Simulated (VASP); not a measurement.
Computed with modified Becke-Johnson potential (mBJ), VASP's PBE PAW potentials (set 64) (plane waves; VASP).

The input files of a VASP run:

**KPOINTS**
```
Automatic mesh
0
Gamma
6 6 6
0 0 0
```

**POSCAR**
```
C8
7.1473590
  0.5000000223   0.0000000000   0.0000000000
  0.0000000000   0.5000000223   0.0000000000
  0.0000000000   0.0000000000   0.5000000223
C
8
Cartesian
  0.0000000000   0.0000000000   0.0000000000
  0.1250000056   0.1250000056   0.1250000056
  0.2500000111   0.2500000111   0.0000000000
  0.3750000167   0.3750000167   0.1250000056
  0.2500000111   0.0000000000   0.2500000111
  0.3750000167   0.1250000056   0.3750000167
  0.0000000000   0.2500000111   0.2500000111
  0.1250000056   0.3750000167   0.3750000167
```

**INCAR**
```
LCHARG  =  .FALSE.
SIGMA  =  0.05   ! width (eV)
LASPH  =  .TRUE.   ! aspherical one-centre terms
ENCUT  =  500   ! plane-wave cut-off (eV)
LWAVE  =  .FALSE.
ISIF  =  0
ALGO  =  Normal   ! blocked Davidson
ISMEAR  =  0   ! Gaussian
METAGGA  =  MBJ
LMIXTAU  =  .TRUE.
LREAL  =  .FALSE.
EDIFF  =  1E-6
SYSTEM  =  C8
PREC  =  Accurate
NELM  =  200   ! most electronic steps
```

POTCAR, in this order: C (PBE.64 set). Program: vasp_std. Read from the step before: WAVECAR.

Output of the run:

OSZICAR:
```
       N       E                     dE             d eps       ncg     rms          rms(c)
DAV:   1    -0.927354904388E+01   -0.92735E+01   -0.37875E+00   850   0.181E+01    0.157E+00
DAV:   2    -0.104383517593E+02   -0.11648E+01   -0.93423E+00   840   0.289E+01    0.569E+00
DAV:   3    -0.110569578842E+02   -0.61861E+00   -0.18217E-01  1033   0.330E+00    0.650E+00
DAV:   4    -0.846254199313E+01    0.25944E+01   -0.25536E-01   855   0.440E+00    0.394E+00
DAV:   5    -0.687827690655E+01    0.15843E+01   -0.95799E-02   880   0.241E+00    0.161E+00
DAV:   6    -0.617172516340E+01    0.70655E+00   -0.42997E-02   885   0.182E+00    0.561E-01
DAV:   7    -0.559750032956E+01    0.57422E+00   -0.58256E-03   965   0.591E-01    0.137E-01
DAV:   8    -0.533977225028E+01    0.25773E+00   -0.89052E-03   915   0.843E-01    0.157E-01
DAV:   9    -0.540910135409E+01   -0.69329E-01   -0.45415E-03   945   0.606E-01    0.193E-01
DAV:  10    -0.540077418700E+01    0.83272E-02   -0.28069E-04   960   0.161E-01    0.175E-01
DAV:  11    -0.535329530332E+01    0.47479E-01   -0.33093E-04   930   0.114E-01    0.307E-02
DAV:  12    -0.534980406497E+01    0.34912E-02   -0.34149E-05   995   0.597E-02    0.142E-02
DAV:  13    -0.534451200159E+01    0.52921E-02   -0.25449E-06   695   0.171E-02    0.137E-02
DAV:  14    -0.534722887162E+01   -0.27169E-02   -0.14991E-06   625   0.111E-02    0.391E-03
DAV:  15    -0.534704854856E+01    0.18032E-03   -0.31288E-07   565   0.537E-03    0.213E-03
DAV:  16    -0.534832074435E+01   -0.12722E-02   -0.43625E-08   550   0.186E-03    0.508E-04
DAV:  17    -0.534857602132E+01   -0.25528E-03   -0.18928E-08   535   0.124E-03    0.520E-04
DAV:  18    -0.534895222205E+01   -0.37620E-03   -0.90874E-09   495   0.885E-04    0.154E-04
DAV:  19    -0.534895787039E+01   -0.56483E-05   -0.42615E-09   495   0.594E-04    0.131E-04
DAV:  20    -0.534902382392E+01   -0.65954E-04   -0.27729E-10   495   0.135E-04    0.264E-05
DAV:  21    -0.534903612781E+01   -0.12304E-04   -0.82581E-11   495   0.623E-05    0.772E-06
DAV:  22    -0.534904187639E+01   -0.57486E-05   -0.39113E-11   495   0.506E-05    0.450E-06
DAV:  23    -0.534904516902E+01   -0.32926E-05   -0.18381E-11   495   0.368E-05    0.252E-06
DAV:  24    -0.534904650186E+01   -0.13328E-05   -0.51520E-12   495   0.149E-05    0.905E-07
DAV:  25    -0.534904649233E+01    0.95279E-08    0.18327E-12   480   0.574E-06
   1 F= -.53490465E+01 E0= -.53490465E+01  d E =-.361626E-18
```

OUTCAR:
```
------------------------ aborting loop because EDIFF is reached ----------------------------------------
  volume of cell :       45.64
      direct lattice vectors                 reciprocal lattice vectors
     3.573679659  0.000000000  0.000000000     0.279823626  0.000000000  0.000000000
     0.000000000  3.573679659  0.000000000     0.000000000  0.279823626  0.000000000
     0.000000000  0.000000000  3.573679659     0.000000000  0.000000000  0.279823626
 POSITION                                       TOTAL-FORCE (eV/Angst)
 -----------------------------------------------------------------------------------
      0.00000      0.00000      0.00000        -0.000000      0.000000     -0.000000
      0.89342      0.89342      0.89342         0.000000     -0.000000      0.000000
      1.78684      1.78684      0.00000        -0.000000      0.000000     -0.000000
      2.68026      2.68026      0.89342         0.000000     -0.000000     -0.000000
      1.78684      0.00000      1.78684        -0.000000      0.000000     -0.000000
      2.68026      0.89342      2.68026         0.000000      0.000000      0.000000
      0.00000      1.78684      1.78684        -0.000000     -0.000000      0.000000
      0.89342      2.68026      2.68026         0.000000      0.000000      0.000000
 -----------------------------------------------------------------------------------
    total drift:                                0.000000      0.000000      0.000000
  FREE ENERGIE OF THE ION-ELECTRON SYSTEM (eV)
  ---------------------------------------------------
  free  energy   TOTEN  =        -5.3490464923 eV

  energy  without entropy=       -5.3490464923  energy(sigma->0) =       -5.34904649

     CMBJ =    1.0000

     CMBJA=   -0.0120

     CMBJB=    1.0230

     CMBJE=    0.5000

    CMBJ =    1.2746
```
(Selected blocks of OUTCAR.)

OUTCAR:
```
 val. band max:        9.3675267433   @ k =   0.0000   0.0000   0.0000

 cond. band min:      14.3361717924   @ k =   0.3333   0.0000   0.0000


 Fermi energy:         9.6617159365

 k-point     1 :       0.0000    0.0000    0.0000
  band No.  band energies     occupation
      1     -12.2814      2.00000
      2      -3.6013      2.00000
      3      -3.6013      2.00000
      4      -3.6013      2.00000
      5      -3.6013      2.00000
      6      -3.6013      2.00000
      7      -3.6013      2.00000
      8       3.2764      2.00000
      9       3.2764      2.00000
     10       3.2764      2.00000
     11       3.2764      2.00000
     12       3.2764      2.00000
     13       3.2764      2.00000
     14       9.3675      2.00000
     15       9.3675      2.00000
     16       9.3675      2.00000
     17      14.9497      0.00000
     18      14.9497      0.00000
     19      14.9497      0.00000
     20      14.9497      0.00000
     21      14.9497      0.00000

 k-point     2 :       0.1667    0.0000    0.0000
  band No.  band energies     occupation
      1     -12.0255      2.00000
      2      -6.1130      2.00000
      3      -3.4621      2.00000
      4      -3.4621      2.00000
      5      -3.4621      2.00000
      6      -3.4621      2.00000
      7      -0.8490      2.00000
      8       2.7994      2.00000
      9       2.7994      2.00000
     10       2.7994      2.00000
     11       2.7994      2.00000
     12       3.5243      2.00000
     13       3.5243      2.00000
     14       8.5384      2.00000
     15       8.5384      2.00000
     16       8.7208      2.00000
     17      14.3887      0.00000
     18      15.7471      0.00000
     19      15.9622      0.00000
     20      15.9622      0.00000
     21      15.9622      0.00000

 k-point     3 :       0.3333    0.0000    0.0000
  band No.  band energies     occupation
      1     -11.2609      2.00000
      2      -8.2705      2.00000
      3      -3.1373      2.00000
...
```

mBJ is a potential without an energy functional, so only the levels count.

The cell is a supercell. The cell's shape comes from a PBE relaxation.
